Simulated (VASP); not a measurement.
Computed with PBE GGA, VASP's PBE PAW potentials (set 64) (plane waves; VASP 6.6.1).

A VASP calculation is set up with these files.

POSCAR:
```
BaF2(110) slab
1
    4.4466163013     0.0000000000     0.0000000000
    0.0000000000     6.2884651422    -0.0000000000
   -0.0000000000    -0.0000000000    28.5538774738
Ba F
6 12
Direct
  0.0000000000   0.0000000000   0.3053410000
  0.5000000000   0.5000000000   0.3832050000
  0.0000000000   0.0000000000   0.4610680000
  0.5000000000   0.5000000000   0.5389320000
  0.0000000000   0.0000000000   0.6167950000
  0.5000000000   0.5000000000   0.6946590000
  0.5000000000   0.2500000000   0.3053410000
  0.0000000000   0.2500000000   0.3832050000
  0.0000000000   0.7500000000   0.3832050000
  0.5000000000   0.7500000000   0.3053410000
  0.5000000000   0.2500000000   0.4610680000
  0.0000000000   0.2500000000   0.5389320000
  0.0000000000   0.7500000000   0.5389320000
  0.5000000000   0.7500000000   0.4610680000
  0.5000000000   0.2500000000   0.6167950000
  0.0000000000   0.2500000000   0.6946590000
  0.0000000000   0.7500000000   0.6946590000
  0.5000000000   0.7500000000   0.6167950000
```

**INCAR**
```
ALGO = Normal
DIPOL = 0.5 0.5 0.5
EDIFF = 1E-5
EDIFFG = -0.03
ENCUT = 450
GGA = PE
IBRION = 2
IDIPOL = 3
ISIF = 2
ISMEAR = 0
LASPH = .TRUE.
LCHARG = .FALSE.
LDIPOL = .TRUE.
LMAXMIX = 4
LREAL = Auto
LWAVE = .TRUE.
NELM = 100
NELMIN = 4
NSW = 50
PREC = Normal
SIGMA = 0.05
SYSTEM = BaF2(110) slab
```

**KPOINTS**
```
Automatic
0
G
 5 3 1
```

POTCAR, in this order: Ba_sv F (PBE.64 set). Program: vasp_std.

The resulting files:

### OUTCAR
```
 ion  position               nearest neighbor table
   1  0.000  0.000  0.305-   7 2.72  10 2.72   7 2.72  10 2.72   9 2.72   8 2.72   3 4.45   2 4.45
                             2 4.45   2 4.45   2 4.45
   2  0.500  0.500  0.383-  11 2.72  14 2.72   8 2.72   9 2.72   8 2.72   9 2.72   7 2.72  10 2.72
                             3 4.45   3 4.45   3 4.45   3 4.45   4 4.45   1 4.45   1 4.45   1 4.45
   3  0.000  0.000  0.461-   8 2.72   9 2.72  11 2.72  14 2.72  11 2.72  14 2.72  13 2.72  12 2.72
                             2 4.45   2 4.45   2 4.45   2 4.45   1 4.45   5 4.45   4 4.45   4 4.45
   4  0.500  0.500  0.539-  15 2.72  18 2.72  12 2.72  13 2.72  12 2.72  13 2.72  11 2.72  14 2.72
                             5 4.45   5 4.45   5 4.45   5 4.45   6 4.45   2 4.45   3 4.45   3 4.45
   5  0.000  0.000  0.617-  12 2.72  13 2.72  15 2.72  18 2.72  15 2.72  18 2.72  17 2.72  16 2.72
                             4 4.45   4 4.45   4 4.45   4 4.45   3 4.45   6 4.45   6 4.45   6 4.45
   6  0.500  0.500  0.695-  16 2.72  17 2.72  16 2.72  17 2.72  15 2.72  18 2.72   4 4.45   5 4.45
                             5 4.45   5 4.45   5 4.45
   7  0.500  0.250  0.305-   1 2.72   1 2.72   2 2.72
   8  0.000  0.250  0.383-   3 2.72   2 2.72   2 2.72   1 2.72
   9  0.000  0.750  0.383-   3 2.72   2 2.72   2 2.72   1 2.72
  10  0.500  0.750  0.305-   1 2.72   1 2.72   2 2.72
  11  0.500  0.250  0.461-   2 2.72   3 2.72   3 2.72   4 2.72
  12  0.000  0.250  0.539-   5 2.72   4 2.72   4 2.72   3 2.72
  13  0.000  0.750  0.539-   5 2.72   4 2.72   4 2.72   3 2.72
  14  0.500  0.750  0.461-   2 2.72   3 2.72   3 2.72   4 2.72
  15  0.500  0.250  0.617-   4 2.72   5 2.72   5 2.72   6 2.72
  16  0.000  0.250  0.695-   6 2.72   6 2.72   5 2.72
  17  0.000  0.750  0.695-   6 2.72   6 2.72   5 2.72
  18  0.500  0.750  0.617-   4 2.72   5 2.72   5 2.72   6 2.72
...
```

### OSZICAR
```
...
   2 F= -.10121653E+03 E0= -.10121653E+03  d E =-.113424E+00
       N       E                     dE             d eps       ncg     rms          rms(c)
DAV:   1    -0.101000029216E+03    0.21650E+00   -0.14937E+02  1032   0.448E+01    0.224E+00
DAV:   2    -0.101349574996E+03   -0.34955E+00   -0.38955E+00  1122   0.666E+00    0.128E+00
DAV:   3    -0.101332631602E+03    0.16943E-01   -0.11570E-01  1440   0.126E+00    0.686E-01
DAV:   4    -0.101321222469E+03    0.11409E-01   -0.35867E-02  1192   0.101E+00    0.259E-01
DAV:   5    -0.101319988172E+03    0.12343E-02   -0.94445E-03  1296   0.415E-01    0.108E-01
DAV:   6    -0.101320078579E+03   -0.90407E-04   -0.20181E-03  1472   0.209E-01    0.479E-02
DAV:   7    -0.101320332479E+03   -0.25390E-03   -0.64937E-04  1328   0.138E-01    0.304E-02
DAV:   8    -0.101320587553E+03   -0.25507E-03   -0.24564E-04  1200   0.755E-02    0.187E-02
DAV:   9    -0.101320782451E+03   -0.19490E-03   -0.14703E-04  1272   0.471E-02    0.167E-02
DAV:  10    -0.101320954541E+03   -0.17209E-03   -0.54851E-05  1008   0.367E-02    0.143E-02
DAV:  11    -0.101321063638E+03   -0.10910E-03   -0.77980E-05  1044   0.398E-02    0.724E-03
DAV:  12    -0.101321108679E+03   -0.45041E-04   -0.10205E-05   748   0.119E-02    0.538E-03
DAV:  13    -0.101321133785E+03   -0.25106E-04   -0.10644E-05   750   0.150E-02    0.244E-03
DAV:  14    -0.101321141839E+03   -0.80540E-05   -0.28908E-06   702   0.665E-03
   3 F= -.10132114E+03 E0= -.10132114E+03  d E =-.218034E+00
       N       E                     dE             d eps       ncg     rms          rms(c)
DAV:   1    -0.101320366027E+03    0.76776E-03   -0.69246E-01  1128   0.303E+00    0.141E-01
DAV:   2    -0.101321613888E+03   -0.12479E-02   -0.13966E-02  1160   0.409E-01    0.680E-02
DAV:   3    -0.101321569907E+03    0.43982E-04   -0.35242E-04  1504   0.668E-02    0.390E-02
DAV:   4    -0.101321527832E+03    0.42075E-04   -0.13663E-04  1120   0.694E-02    0.941E-03
DAV:   5    -0.101321531376E+03   -0.35442E-05   -0.38443E-05  1064   0.235E-02
   4 F= -.10132153E+03 E0= -.10132153E+03  d E =-.218424E+00
       N       E                     dE             d eps       ncg     rms          rms(c)
DAV:   1    -0.101327131736E+03   -0.56039E-02   -0.13515E+01  1032   0.135E+01    0.470E-01
DAV:   2    -0.101350841015E+03   -0.23709E-01   -0.27648E-01  1136   0.183E+00    0.245E-01
DAV:   3    -0.101350311143E+03    0.52987E-03   -0.83007E-03  1520   0.275E-01    0.147E-01
DAV:   4    -0.101349014592E+03    0.12966E-02   -0.13541E-03  1208   0.208E-01    0.562E-02
DAV:   5    -0.101348683448E+03    0.33114E-03   -0.87026E-04  1248   0.157E-01    0.267E-02
DAV:   6    -0.101348587448E+03    0.96000E-04   -0.22686E-04  1360   0.847E-02    0.189E-02
DAV:   7    -0.101348532921E+03    0.54528E-04   -0.84775E-05  1144   0.608E-02    0.141E-02
DAV:   8    -0.101348543425E+03   -0.10504E-04   -0.60384E-05  1248   0.503E-02    0.719E-03
DAV:   9    -0.101348577164E+03   -0.33739E-04   -0.47438E-05   944   0.337E-02    0.115E-02
DAV:  10    -0.101348588599E+03   -0.11435E-04   -0.57315E-06   720   0.983E-03    0.653E-03
DAV:  11    -0.101348606432E+03   -0.17833E-04   -0.89353E-06   700   0.110E-02    0.181E-03
DAV:  12    -0.101348613486E+03   -0.70547E-05   -0.14404E-06   720   0.366E-03
   5 F= -.10134861E+03 E0= -.10134861E+03  d E =-.270821E-01
       N       E                     dE             d eps       ncg     rms          rms(c)
DAV:   1    -0.101337944891E+03    0.10662E-01   -0.10788E+01  1032   0.121E+01    0.421E-01
DAV:   2    -0.101356913348E+03   -0.18968E-01   -0.22082E-01  1120   0.165E+00    0.218E-01
DAV:   3    -0.101356560164E+03    0.35318E-03   -0.68225E-03  1528   0.247E-01    0.132E-01
DAV:   4    -0.101355552824E+03    0.10073E-02   -0.11711E-03  1176   0.181E-01    0.504E-02
DAV:   5    -0.101355336895E+03    0.21593E-03   -0.60743E-04  1248   0.130E-01    0.252E-02
DAV:   6    -0.101355242837E+03    0.94058E-04   -0.16437E-04  1272   0.868E-02    0.163E-02
DAV:   7    -0.101355200524E+03    0.42313E-04   -0.51069E-05  1048   0.575E-02    0.986E-03
DAV:   8    -0.101355209513E+03   -0.89894E-05   -0.44161E-05  1048   0.443E-02
   6 F= -.10135521E+03 E0= -.10135521E+03  d E =-.336781E-01
       N       E                     dE             d eps       ncg     rms          rms(c)
DAV:   1    -0.101350771989E+03    0.44285E-02   -0.67014E+00  1044   0.103E+01    0.331E-01
DAV:   2    -0.101363248815E+03   -0.12477E-01   -0.13599E-01  1192   0.140E+00    0.163E-01
DAV:   3    -0.101362884112E+03    0.36470E-03   -0.29574E-03  1514   0.193E-01    0.101E-01
DAV:   4    -0.101362302796E+03    0.58132E-03   -0.81988E-04  1232   0.179E-01    0.364E-02
DAV:   5    -0.101362227790E+03    0.75006E-04   -0.42136E-04  1200   0.109E-01    0.183E-02
DAV:   6    -0.101362185246E+03    0.42544E-04   -0.91170E-05  1248   0.760E-02    0.113E-02
DAV:   7    -0.101362172698E+03    0.12548E-04   -0.32138E-05   984   0.406E-02    0.594E-03
DAV:   8    -0.101362169158E+03    0.35403E-05   -0.10975E-05   708   0.382E-02
   7 F= -.10136217E+03 E0= -.10136217E+03  d E =-.695965E-02
       N       E                     dE             d eps       ncg     rms          rms(c)
DAV:   1    -0.101357587069E+03    0.45856E-02   -0.31114E+00  1050   0.707E+00    0.224E-01
DAV:   2    -0.101363356209E+03   -0.57691E-02   -0.62753E-02  1192   0.952E-01    0.111E-01
DAV:   3    -0.101363192302E+03    0.16391E-03   -0.13570E-03  1594   0.132E-01    0.698E-02
DAV:   4    -0.101362918749E+03    0.27355E-03   -0.43146E-04  1170   0.140E-01    0.225E-02
DAV:   5    -0.101362897300E+03    0.21450E-04   -0.21235E-04  1168   0.725E-02    0.125E-02
DAV:   6    -0.101362876881E+03    0.20418E-04   -0.24286E-05   896   0.475E-02    0.757E-03
DAV:   7    -0.101362867135E+03    0.97464E-05   -0.30295E-05   976   0.446E-02
   8 F= -.10136287E+03 E0= -.10136287E+03  d E =-.765762E-02
       N       E                     dE             d eps       ncg     rms          rms(c)
DAV:   1    -0.101362670652E+03    0.20623E-03   -0.19749E-01  1044   0.178E+00    0.572E-02
DAV:   2    -0.101363038343E+03   -0.36769E-03   -0.39901E-03  1112   0.239E-01    0.272E-02
DAV:   3    -0.101363029662E+03    0.86808E-05   -0.87170E-05  1326   0.339E-02    0.168E-02
DAV:   4    -0.101363015703E+03    0.13959E-04   -0.23915E-05   862   0.323E-02    0.576E-03
DAV:   5    -0.101363014798E+03    0.90520E-06   -0.11245E-05   672   0.182E-02
   9 F= -.10136301E+03 E0= -.10136301E+03  d E =-.780528E-02
       N       E                     dE             d eps       ncg     rms          rms(c)
DAV:   1    -0.101362983183E+03    0.32519E-04   -0.51328E-01  1106   0.289E+00    0.101E-01
DAV:   2    -0.101364013069E+03   -0.10299E-02   -0.11261E-02  1152   0.399E-01    0.468E-02
DAV:   3    -0.101364013888E+03   -0.81904E-06   -0.30327E-04  1508   0.559E-02    0.282E-02
DAV:   4    -0.101364000490E+03    0.13397E-04   -0.68356E-05   964   0.466E-02    0.104E-02
DAV:   5    -0.101364003560E+03   -0.30691E-05   -0.16137E-05   792   0.175E-02
  10 F= -.10136400E+03 E0= -.10136400E+03  d E =-.988762E-03
       N       E                     dE             d eps       ncg     rms          rms(c)
DAV:   1    -0.101359474501E+03    0.45260E-02   -0.27513E+00  1046   0.669E+00    0.235E-01
DAV:   2    -0.101365023478E+03   -0.55490E-02   -0.60471E-02  1146   0.924E-01    0.109E-01
DAV:   3    -0.101365053700E+03   -0.30222E-04   -0.16465E-03  1528   0.130E-01    0.653E-02
DAV:   4    -0.101365010617E+03    0.43083E-04   -0.37523E-04  1116   0.106E-01    0.240E-02
DAV:   5    -0.101365032088E+03   -0.21471E-04   -0.93919E-05  1114   0.405E-02    0.133E-02
DAV:   6    -0.101365057851E+03   -0.25763E-04   -0.25362E-05   900   0.247E-02    0.529E-03
DAV:   7    -0.101365067235E+03   -0.93839E-05   -0.62748E-06   738   0.926E-03
  11 F= -.10136507E+03 E0= -.10136507E+03  d E =-.205244E-02
```

### OUTCAR
```
------------------------ aborting loop because EDIFF is reached ----------------------------------------
  FORCE on cell =-STRESS in cart. coord.  units (eV):
  Direction    XX          YY          ZZ          XY          YZ          ZX
  --------------------------------------------------------------------------------------
  Total       -6.6470103     -3.1583247     -4.6621659      0.0000000      0.0000000      0.0000000
  in kB      -13.3382093     -6.3376457     -9.3553255      0.0000000      0.0000000      0.0000000
  external PRESSURE =      -9.6770602 kB  Pullay stress =       0.0000000 kB
  volume of cell :      798.43
      direct lattice vectors                 reciprocal lattice vectors
     4.446616301  0.000000000  0.000000000     0.224890103  0.000000000  0.000000000
     0.000000000  6.288465142  0.000000000     0.000000000  0.159021316  0.000000000
     0.000000000  0.000000000 28.553877474     0.000000000  0.000000000  0.035021513
 POSITION                                       TOTAL-FORCE (eV/Angst)
 -----------------------------------------------------------------------------------
      0.00000      0.00000      8.85133         0.000000      0.000000     -0.011470
      2.22331      3.14423     10.83463         0.000000      0.000000     -0.001918
      0.00000      0.00000     13.19953         0.000000      0.000000      0.019590
      2.22331      3.14423     15.35434         0.000000      0.000000     -0.019590
      0.00000      0.00000     17.71925         0.000000      0.000000      0.001918
      2.22331      3.14423     19.70255         0.000000      0.000000      0.011470
      2.22331      1.46462      8.74470         0.000000     -0.000275      0.029976
      0.00000      1.56545     10.93145         0.000000     -0.011362      0.025963
      0.00000      4.72301     10.93145         0.000000      0.011362      0.025963
      2.22331      4.82385      8.74470         0.000000      0.000275      0.029976
      2.22331      1.57605     13.14214         0.000000     -0.002701      0.013268
      0.00000      1.56819     15.41173         0.000000      0.002701     -0.013268
      0.00000      4.72028     15.41173         0.000000     -0.002701     -0.013268
      2.22331      4.71242     13.14214         0.000000      0.002701      0.013268
      2.22331      1.57878     17.62242         0.000000      0.011362     -0.025963
      0.00000      1.67962     19.80917         0.000000      0.000275     -0.029976
      0.00000      4.60885     19.80917         0.000000     -0.000275     -0.029976
      2.22331      4.70969     17.62242         0.000000     -0.011362     -0.025963
 -----------------------------------------------------------------------------------
    total drift:                                0.000000      0.000000      0.000000
  FREE ENERGIE OF THE ION-ELECTRON SYSTEM (eV)
  ---------------------------------------------------
  free  energy   TOTEN  =      -101.3650672353 eV

  energy  without entropy=     -101.3650672353  energy(sigma->0) =     -101.36506724

 reached required accuracy - stopping structural energy minimisation
```
(Selected blocks of OUTCAR.)

### CONTCAR
```
BaF2(110) slab
   1.00000000000000
     4.4466163012999997    0.0000000000000000    0.0000000000000000
     0.0000000000000000    6.2884651421999997    0.0000000000000000
     0.0000000000000000    0.0000000000000000   28.5538774738000001
  Ba              F
     6    12
Direct
     0.0000000000000000    0.0000000000000000    0.3099869298312112
     0.5000000000000000    0.5000000000000000    0.3794450745761939
     0.0000000000000000    0.0000000000000000    0.4622676717844389
     0.5000000000000000    0.5000000000000000    0.5377323282155611
     0.0000000000000000    0.0000000000000000    0.6205549254238062
     0.5000000000000000    0.5000000000000000    0.6900130701687890
     0.5000000000000000    0.2329050569410172    0.3062527755110698
     0.0000000000000000    0.2489406926750509    0.3828360496303344
     0.0000000000000000    0.7510593073249492    0.3828360496303344
     0.5000000000000000    0.7670949430589827    0.3062527755110698
     0.5000000000000000    0.2506250436274842    0.4602577395256465
     0.0000000000000000    0.2493749563725158    0.5397422604743535
     0.0000000000000000    0.7506250436274844    0.5397422604743535
     0.5000000000000000    0.7493749563725156    0.4602577395256465
     0.5000000000000000    0.2510593073249491    0.6171639503696656
     0.0000000000000000    0.2670949430589827    0.6937472244889302
     0.0000000000000000    0.7329050569410173    0.6937472244889302
     0.5000000000000000    0.7489406926750508    0.6171639503696656
```

### OUTCAR
```
 val. band max:       -4.2190789691   @ k =   0.0000   0.0000   0.0000

 cond. band min:       1.2802971938   @ k =   0.0000   0.0000   0.0000


 Fermi energy:        -3.9632491728

 k-point     1 :       0.0000    0.0000    0.0000
  band No.  band energies     occupation
      1     -28.1804      2.00000
      2     -28.1794      2.00000
      3     -27.9025      2.00000
      4     -27.7996      2.00000
      5     -27.7422      2.00000
      6     -27.7334      2.00000
      7     -23.9533      2.00000
      8     -23.9449      2.00000
      9     -23.9011      2.00000
     10     -23.8958      2.00000
     11     -23.6808      2.00000
     12     -23.6509      2.00000
     13     -23.5815      2.00000
     14     -23.5548      2.00000
     15     -23.1989      2.00000
     16     -23.1988      2.00000
     17     -23.1875      2.00000
     18     -23.1872      2.00000
     19     -13.4839      2.00000
     20     -13.4837      2.00000
     21     -13.2672      2.00000
     22     -13.2631      2.00000
     23     -13.1895      2.00000
     24     -13.1847      2.00000
     25     -13.1283      2.00000
     26     -13.0964      2.00000
     27     -12.9781      2.00000
     28     -12.9739      2.00000
     29     -12.9222      2.00000
     30     -12.9087      2.00000
     31     -12.8952      2.00000
     32     -12.8726      2.00000
     33     -12.8595      2.00000
     34     -12.8488      2.00000
     35     -12.8255      2.00000
     36     -12.7565      2.00000
     37      -6.1157      2.00000
     38      -6.0873      2.00000
     39      -6.0531      2.00000
     40      -5.9601      2.00000
     41      -5.9555      2.00000
     42      -5.7987      2.00000
     43      -5.7938      2.00000
     44      -5.6689      2.00000
     45      -5.6010      2.00000
     46      -5.5007      2.00000
     47      -5.4940      2.00000
     48      -5.3701      2.00000
     49      -5.2851      2.00000
     50      -5.2793      2.00000
     51      -5.2548      2.00000
...
```

At this cut-off the stress carries a Pulay error, which pulls relaxed volumes low. Unless said otherwise, spin-orbit coupling is left out, though it shifts the bands of the heavy elements here.

The cell is a thin slab with vacuum, built from BaF2 (fluorite): (110) face.
